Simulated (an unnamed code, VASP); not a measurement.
# HfS2: VASP beside the unnamed code, part 2 of 2

Wanted: the spread between two codes on one cell, functional and k mesh. The structure shown is the end of the unnamed-code relaxation below.

VASP 6.6.1 and the unnamed code.

So far. Step 3 (VASP: single point, PBE with D3(BJ), pair 1): The run ends at a pressure of -0.44 GPa, with forces up to 0.064 eV/Å.

## Step 7: VASP: single point, PBE with D3(BJ), pair 2

Level of this step: PBE with D3(BJ); plane waves and PAW (Hf_pv, S) (VASP).

The same cell, functional, mesh and smearing now go to VASP, with its own data sets.

INCAR reads:

```
SYSTEM = HfS2
PREC = Accurate
ENCUT = 500
EDIFF = 1E-06
NELM = 120
ISMEAR = -1
SIGMA = 0.02
LREAL = .FALSE.
ALGO = Normal
GGA = PE
IVDW = 12
NBANDS = 17
LASPH = .TRUE.
LORBIT = 11
LWAVE = .FALSE.
LCHARG = .FALSE.
ISIF = 2
GGA_COMPAT = .FALSE.
EFERMI = MIDGAP
KPAR = 2
```

POSCAR reads:

```
HfS2
1.0
    3.6049765694      0.0000000000      0.0000000000
   -1.8024882847      3.1220012892      0.0000000000
    0.0000000000      0.0000000000      5.8243952800
Hf S
1 2
Direct
    0.0000000000      0.0000000000      0.0000000000
    0.6666666666      0.3333333334      0.7495910565
    0.3333333334      0.6666666666      0.2504089435
```

KPOINTS reads:

```
Automatic mesh
0
Gamma
9 9 5
0 0 0
```

Potentials, in the order of the species: Hf_pv and S (PBE family, release 64).

Command:

```bash
$ mpirun -np 2 vasp_std
```

Numbers of over 12 decimals in the logs are rounded to 6 here.

Output:

```text
[... set-up lines as in an earlier step ...]
 entering main loop
       N       E                     dE             d eps       ncg     rms          rms(c)
DAV:   1     0.915011742337E+02    0.91501E+02   -0.10759E+04  1700   0.112E+03
DAV:   2    -0.193631441750E+02   -0.11086E+03   -0.10768E+03  2216   0.241E+02
DAV:   3    -0.245834495103E+02   -0.52203E+01   -0.52032E+01  2266   0.458E+01
DAV:   4    -0.246451037121E+02   -0.61654E-01   -0.61623E-01  2370   0.582E+00
[...]
DAV:  12    -0.228737885232E+02    0.12580E-04   -0.49693E-05  2111   0.380E-02    0.315E-02
DAV:  13    -0.228737903743E+02   -0.18511E-05   -0.58199E-06  2247   0.144E-02    0.477E-03
DAV:  14    -0.228737905932E+02   -0.21891E-06   -0.47163E-07  1451   0.427E-03
   1 F= -.23885330E+02 E0= -.23885330E+02  d E =-.919748E-12
```

OUTCAR, selected parts (step 7):

```text
 Edisp (eV)   -1.01154

  Total      -0.26049    -0.26049    -0.36802     0.00000     0.00000     0.00000
  in kB      -6.36669    -6.36669    -8.99494     0.00000     0.00000     0.00000
  external pressure =       -7.24 kB  Pullay stress =        0.00 kB

 POSITION                                       TOTAL-FORCE (eV/Angst)
 -----------------------------------------------------------------------------------
      0.00000      0.00000      0.00000         0.000000      0.000000      0.000000
      1.80249      1.04067      4.36591        -0.000000     -0.000000      0.065974
      0.00000      2.08133      1.45848         0.000000      0.000000     -0.065974
 -----------------------------------------------------------------------------------
    total drift:                               -0.000000     -0.000000      0.000000

  FREE ENERGIE OF THE ION-ELECTRON SYSTEM (eV)
  ---------------------------------------------------
  free  energy   TOTEN  =       -23.8853296191 eV

  energy  without entropy=      -23.8853296191  energy(sigma->0) =      -23.88532962

[... 1 part as in an earlier step ...]

[... 2 further parts left out ...]
[key lines of the parts left out:]
E-fermi :   4.0416
```

The run ends at a pressure of -0.72 GPa, with forces up to 0.066 eV/Å.

## Step 8: Differences

What differs besides the data sets and the points named for the pairs above, as far as they apply: the data sets hold 38 valence electrons in the unnamed code (on its PAW soft_1 files) and 22 in VASP. Total energies have different zeros and are not compared.

The two programs side by side:

| quantity | unnamed code | VASP | difference |
| --- | --- | --- | --- |
| pressure (GPa) | -0.14 | -0.72 | +0.59 |
| gap on the k mesh (eV) | 0.937 | 0.962 | -0.025 |

Forces (eV/Å; atoms numbered as in POSCAR):

| atom | unnamed code x, y, z | VASP x, y, z |
| --- | --- | --- |
| Hf1 | 0.000, 0.000, 0.000 | 0.000, 0.000, 0.000 |
| S2 | 0.000, 0.000, -0.001 | 0.000, 0.000, 0.066 |
| S3 | 0.000, 0.000, 0.001 | 0.000, 0.000, -0.066 |

The forces differ by 31 meV/Å r.m.s., where the r.m.s. force is 0.000 eV/Å in the unnamed code and 0.031 eV/Å in VASP: the atoms lie near their places of rest in the unnamed code, so a percentage would say little (all taken over all components). A gap on the mesh is an upper bound, since the band edges may lie between its points; neither run holds spin-orbit coupling, which can move the band edges of a compound of Hf.

## Step 9: unnamed code: relaxation, PBE with D3(BJ)

This run makes the geometry at which the two programs are then compared. The cell compared in this pair holds 63.24 Å³, against 65.55 Å³ for the pair before.

The structure compared here is the end of the unnamed-code relaxation.

input.yaml reads:

```yaml
crystal:
  lattice:
    - [3.6334812475, 0.0, 0.0]
    - [-1.8167406237, 3.1466870645, 0.0]
    - [0.0, 0.0, 5.59372616]
  atoms:
    - { symbol: Hf, position: [0.0, 0.0, 0.0] }
    - { symbol: S, position: [0.6666667, 0.3333333, 0.7475164] }
    - { symbol: S, position: [0.3333333, 0.6666667, 0.2524836] }
kpoints:
  mp_grid: { grid: [9, 9, 5] }
scf:
  occupations: { method: fermi_dirac, width: 0.02 }
hamiltonian:
  xc: pbe
  pseudopotentials: { kind: paw, paw: { folder: soft_1 } }
  dispersion: d3bj
basis:
  ecutwfc: 600
output:
  forces: true
  stress: true
relax:
  f_tol: 0.005
  max_steps: 70
  cell: { stress_tol: 0.02, p_target: 0, fix: [c, alpha, beta, gamma] }
```

Command:

```bash
$ dft run input.yaml --threads 4 --pin off --max-ram 10240MiB --backend cpu --events-out ev --progress --plain --runs-dir out
```

Output:

```text
[...]
Crystal: 3 atoms, lattice volume = 63.955 Å³
Basis set: ecut = 600 eV, 2189 PW (Γ), exchange–correlation on 60×60×90 points (8 copies of the dense FFT grid, shifted against one another)
Bands: 23, of which v1, the nominal top of the filled ones, is band 19 counted from 1 (18 counted from 0)
Symmetry: 4 space group operations
k-points: 115 of 405
[...]
-0.000000       0.000000       1.596966
  P = ⅓ Tr σ = 0.5291 GPa (5.291 kbar)
--- Relaxed structure (4 steps of the walk, 3 accepted, 1 SCFs on fresh bases) ---
[...]
cell:  # Å, volume = 63.2438 Å³
    - [3.613209, -2.8706481323728844e-11, 0]
    - [-1.806605, 3.129131, 0]
    - [0, 0, 5.59372616]
  atoms:
    - { symbol: Hf, position: [0, 0, 0] }
    - { symbol: S, position: [0.666667, 0.333333, 0.741589] }
    - { symbol: S, position: [0.333333, 0.666667, 0.258411] }
[key lines of the parts left out:]
SCF converged after 7 iterations
Free energy (F): -17531.999715 eV
Fermi energy:    10.022789 eV
```

Together with a second run for the bands (not shown), it took 16 s on 4 threads of Intel Xeon Platinum 8488C (Sapphire Rapids), shared host.

## Step 10: VASP: single point, PBE with D3(BJ), pair 3

The same cell, functional, mesh and smearing now go to VASP, with its own data sets.

INCAR is that of step 7.

POSCAR reads:

```
HfS2
1.0
    3.6132094742      0.0000000000      0.0000000000
   -1.8066047371      3.1291311939      0.0000000000
    0.0000000000      0.0000000000      5.5937261600
Hf S
1 2
Direct
    0.0000000000      0.0000000000      0.0000000000
    0.6666666655      0.3333333345      0.7415893993
    0.3333333345      0.6666666655      0.2584106007
```

KPOINTS is that of step 7.

Command:

```bash
$ mpirun -np 2 vasp_std
```

Output:

```text
[... set-up lines as in an earlier step ...]
 entering main loop
       N       E                     dE             d eps       ncg     rms          rms(c)
DAV:   1     0.880038505241E+02    0.88004E+02   -0.10791E+04  1700   0.112E+03
DAV:   2    -0.197299901284E+02   -0.10773E+03   -0.10520E+03  2204   0.238E+02
DAV:   3    -0.245338657425E+02   -0.48039E+01   -0.47914E+01  2315   0.447E+01
DAV:   4    -0.245865159306E+02   -0.52650E-01   -0.52628E-01  2372   0.538E+00
[...]
DAV:  12    -0.228233185089E+02    0.10232E-04   -0.40520E-05  2133   0.344E-02    0.306E-02
DAV:  13    -0.228233197840E+02   -0.12750E-05   -0.47672E-06  2247   0.129E-02    0.335E-03
DAV:  14    -0.228233199103E+02   -0.12626E-06   -0.37994E-07  1259   0.376E-03
   1 F= -.23877459E+02 E0= -.23877459E+02  d E =-.811934E-10
```

From OUTCAR (step 10):

```text
 Edisp (eV)   -1.05414

  Total      -0.25487    -0.25487     0.42251     0.00000     0.00000     0.00000
  in kB      -6.45678    -6.45678    10.70371     0.00000     0.00000     0.00000
  external pressure =       -0.74 kB  Pullay stress =        0.00 kB

 POSITION                                       TOTAL-FORCE (eV/Angst)
 -----------------------------------------------------------------------------------
      0.00000      0.00000      0.00000         0.000000      0.000000      0.000000
      1.80660      1.04304      4.14825         0.000000      0.000000      0.067249
      0.00000      2.08609      1.44548        -0.000000     -0.000000     -0.067249
 -----------------------------------------------------------------------------------
    total drift:                                0.000000      0.000000     -0.000000

  FREE ENERGIE OF THE ION-ELECTRON SYSTEM (eV)
  ---------------------------------------------------
  free  energy   TOTEN  =       -23.8774591147 eV

  energy  without entropy=      -23.8774591146  energy(sigma->0) =      -23.87745911

[... 1 part as in an earlier step ...]

[... 2 further parts left out ...]
[key lines of the parts left out:]
E-fermi :   4.5453
```

The run ends at a pressure of -0.07 GPa, with forces up to 0.067 eV/Å.

## Step 11: Side by side

What differs besides the data sets and the points named for the pairs above, as far as they apply: the data sets hold 38 valence electrons in the unnamed code (on its PAW soft_1 files) and 22 in VASP. Total energies have different zeros and are not compared.

The two programs side by side:

| quantity | unnamed code | VASP | difference |
| --- | --- | --- | --- |
| pressure (GPa) | 0.53 | -0.07 | +0.60 |
| gap on the k mesh (eV) | 0.723 | 0.749 | -0.026 |

Forces (eV/Å; atoms numbered as in POSCAR):

| atom | unnamed code x, y, z | VASP x, y, z |
| --- | --- | --- |
| Hf1 | 0.000, 0.000, 0.000 | 0.000, 0.000, 0.000 |
| S2 | 0.000, 0.000, 0.001 | 0.000, 0.000, 0.067 |
| S3 | 0.000, 0.000, -0.001 | 0.000, 0.000, -0.067 |

The forces differ by 31 meV/Å r.m.s., where the r.m.s. force is 0.000 eV/Å in the unnamed code and 0.032 eV/Å in VASP: the atoms lie near their places of rest in the unnamed code, so a percentage would say little (all taken over all components). A gap on the mesh is an upper bound, since the band edges may lie between its points; neither run holds spin-orbit coupling, which can move the band edges of a compound of Hf.

## Step 12: What came out

| Property | Result |
| --- | --- |
| r.m.s. force difference (single point, PBE with D3(BJ), pair 1) | 31 meV/Å |
| difference in pressure (single point, PBE with D3(BJ), pair 1) | 0.59 GPa |
| r.m.s. force difference (single point, PBE with D3(BJ), pair 2) | 31 meV/Å |
| difference in pressure (single point, PBE with D3(BJ), pair 2) | 0.59 GPa |
| r.m.s. force difference (single point, PBE with D3(BJ), pair 3) | 31 meV/Å |
| difference in pressure (single point, PBE with D3(BJ), pair 3) | 0.60 GPa |

The r.m.s. force difference is 31 meV/Å (single point, PBE with D3(BJ), pair 2), beyond the 12 meV/Å picked in this series as the mark of a large difference. The data sets hold unlike numbers of valence electrons (38 in the unnamed code and 22 in VASP), so part of the differences may come from the potentials. For single point, PBE with D3(BJ), pair 1, no further run moves any of the tabulated differences by more than a quarter of its size. What causes the difference of the single point, PBE with D3(BJ), pair 2 pair stays open here. What causes the difference of the single point, PBE with D3(BJ), pair 3 pair stays open here. 3 further pairs of this series are not shown here. How closely two codes agree says nothing of how well the functional describes the real material.

[Lines on the potential files, build, host, timing and source positions are cut from VASP's logs without a mark.]

[Logs are printed without paths, hosts, clocks, repeated set-up lines and the standing remarks that a program may print on its own settings, such as how far it seeks lower states.]

[Hosts, paths, dates, database ids (printed as entryN), source tags and the programs' standing remarks are cut or masked in the printed files.]

[VASP runs that did not converge can be left out without a line of their own.]
